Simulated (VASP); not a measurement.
Level of theory: PBE GGA with D3 dispersion (Becke-Johnson damping), VASP's PBE PAW potentials (set 64) (plane waves; VASP).

Input for VASP

### KPOINTS
```
Automatic mesh
0
Gamma
1 1 1
0 0 0
```

### INCAR
```
SYSTEM = Sb atom
PREC = Normal
ENCUT = 520
EDIFF = 1E-6
NELM = 200
ALGO = All
LREAL = .FALSE.
LASPH = .TRUE.
ISMEAR = 0
SIGMA = 0.01
GGA = PE
IVDW = 12
LMAXMIX = 4
ISPIN = 2
MAGMOM = 3
LORBIT = 10
LWAVE = .FALSE.
LCHARG = .FALSE.
ISYM = 0
NUPDOWN = 3
```

**POSCAR**
```
Sb atom
1
   12.0000000000     0.0000000000     0.0000000000
    0.0000000000    12.5000000000     0.0000000000
    0.0000000000     0.0000000000    13.0000000000
Sb
1
Direct
  0.0000000000   0.0000000000   0.0000000000
```

POTCAR, in this order: Sb (PBE.64 set). Program: vasp_gam. Read from the step before: WAVECAR.

The run wrote:

### OUTCAR
```
 ion  position               nearest neighbor table
   1  0.000  0.000  0.000-
 Subroutine IBZKPT returns following result:
 Found      1 irreducible k-points:

 Following reciprocal coordinates:
            Coordinates               Weight
  0.000000  0.000000  0.000000      1.000000
   k-points           NKPTS =      1   k-points in BZ     NKDIM =      1   number of bands    NBANDS=      8
   number of dos      NEDOS =    301   number of ions     NIONS =      1
   total plane-waves  NPLWV = 392000
   dimension x,y,z NGX =    70 NGY =   70 NGZ =   80
   dimension x,y,z NGXF=   140 NGYF=  140 NGZF=  160
   ions per type =               1
   PREC   = normal    normal or accurate (medium, high low for compatibility)
   ISTART =      1    job   : 0-new  1-cont  2-samecut
   ICHARG =      0    charge: 1-file 2-atom 10-const
   ISPIN  =      2    spin polarized calculation?
   LNONCOLLINEAR =      F non collinear calculations
   LSORBIT =      F    spin-orbit coupling
   INIWAV =      1    electr: 0-lowe 1-rand  2-diag
   ENCUT  =  520.0 eV  38.22 Ry    6.18 a.u.  22.31 23.24 24.17*2*pi/ulx,y,z
   NELM   =    200;   NELMIN=  2; NELMDL=  0     # of ELM steps
   EDIFF  = 0.1E-05   stopping-criterion for ELM
   LREAL  =      F    real-space projection
   NLSPLINE    = F    spline interpolate recip. space projectors
   LMAXMIX     =    4 max onsite mixed and CHGCAR
   VOSKOWN=      0    Vosko Wilk Nusair interpolation
   EDIFFG = 0.1E-04   stopping-criterion for IOM
   NSW    =      0    number of steps for IOM
   NBLOCK =      1;   KBLOCK =      1    inner block; outer block
   IBRION =     -1    ionic relax: 0-MD 1-quasi-New 2-CG
   NFREE  =      0    steps in history (QN), initial steepest desc. (CG)
   ISIF   =      2    stress and relaxation
   ISYM   =      0    0-nonsym 1-usesym 2-fastsym
   TEIN   =    0.0    initial temperature
   TEBEG  =    0.0;   TEEND  =   0.0 temperature during run
   SMASS  =  -3.00    Nose mass-parameter (am)
   PSTRESS=    0.0 pullay stress
   NELECT =       5.0000    total number of electrons
   EFERMI =   0.00;   METHOD = LEGACY
   ISMEAR =     0;   SIGMA  =   0.01  broadening in eV -4-tet -1-fermi 0-gaus
   IALGO  =     58    algorithm
   LDIAG  =      T    sub-space diagonalisation (order eigenvalues)
   IMIX   =      4    mixing-type and parameters
     AMIX     =   0.40;   BMIX     =  1.00
     AMIX_MAG =   1.60;   BMIX_MAG =  1.00
     AMIN     =   0.10
   GGA     = PE    functional components
   VOSKOWN =     0    Vosko Wilk Nusair interpolation
   LHFCALC =     F    Hartree Fock is set to
   LHFONE  =     F    Hartree Fock one center treatment
   AEXX    =    0.0000 exact exchange contribution
   IVDW    =    12    specifies the selected vdW correction
   LEPSILON=     F    determine dielectric tensor
   LRPA    =     F    only Hartree local field effects (RPA)
  energy-cutoff  :      520.00
  volume of cell :     1950.00
      direct lattice vectors                 reciprocal lattice vectors
    12.000000000  0.000000000  0.000000000     0.083333333  0.000000000  0.000000000
     0.000000000 12.500000000  0.000000000     0.000000000  0.080000000  0.000000000
     0.000000000  0.000000000 13.000000000     0.000000000  0.000000000  0.076923077
 k-point     1 :   0.0000 0.0000 0.0000  plane waves:   26244
 maximum number of plane-waves:     26244
```

OSZICAR:
```
       N       E                     dE             d eps       ncg     rms           ort
SDA:   1    -0.143005957020E+01   -0.14301E+01    0.00000E+00     8   0.179E-08   0.000E+00
CGA:   2    -0.143005957055E+01   -0.35749E-09   -0.42125E-09     8   0.662E-10   0.635E-10
   1 F= -.14304279E+01 E0= -.14304279E+01  d E =-.172141E-17  mag=     3.0000
```

**OUTCAR**
```
------------------------ aborting loop because EDIFF is reached ----------------------------------------
 Edisp (eV)   -0.00037
  FORCE on cell =-STRESS in cart. coord.  units (eV):
  Direction    XX          YY          ZZ          XY          YZ          ZX
  --------------------------------------------------------------------------------------
  Total      -0.00052    -0.00051    -0.00097    -0.00000     0.00000     0.00000
  in kB      -0.00043    -0.00042    -0.00079    -0.00000     0.00000     0.00000
  external pressure =       -0.00 kB  Pullay stress =        0.00 kB
  volume of cell :     1950.00
      direct lattice vectors                 reciprocal lattice vectors
    12.000000000  0.000000000  0.000000000     0.083333333  0.000000000  0.000000000
     0.000000000 12.500000000  0.000000000     0.000000000  0.080000000  0.000000000
     0.000000000  0.000000000 13.000000000     0.000000000  0.000000000  0.076923077
 POSITION                                       TOTAL-FORCE (eV/Angst)
 -----------------------------------------------------------------------------------
      0.00000      0.00000      0.00000         0.000000      0.000000      0.000000
 -----------------------------------------------------------------------------------
    total drift:                                0.000000      0.000000      0.000000
  FREE ENERGIE OF THE ION-ELECTRON SYSTEM (eV)
  ---------------------------------------------------
  free  energy   TOTEN  =        -1.4304279224 eV

  energy  without entropy=       -1.4304279224  energy(sigma->0) =       -1.43042792

 total charge

# of ion       s       p       d       tot
------------------------------------------
    1        1.243   1.074   0.000   2.317

 magnetization (x)

# of ion       s       p       d       tot
------------------------------------------
    1       -0.008   1.074  -0.000   1.066
```
(Selected blocks of OUTCAR.)

The atom is in its high-spin ground state, with a half-filled p shell (three unpaired electrons).

The cell is a free atom in a box.
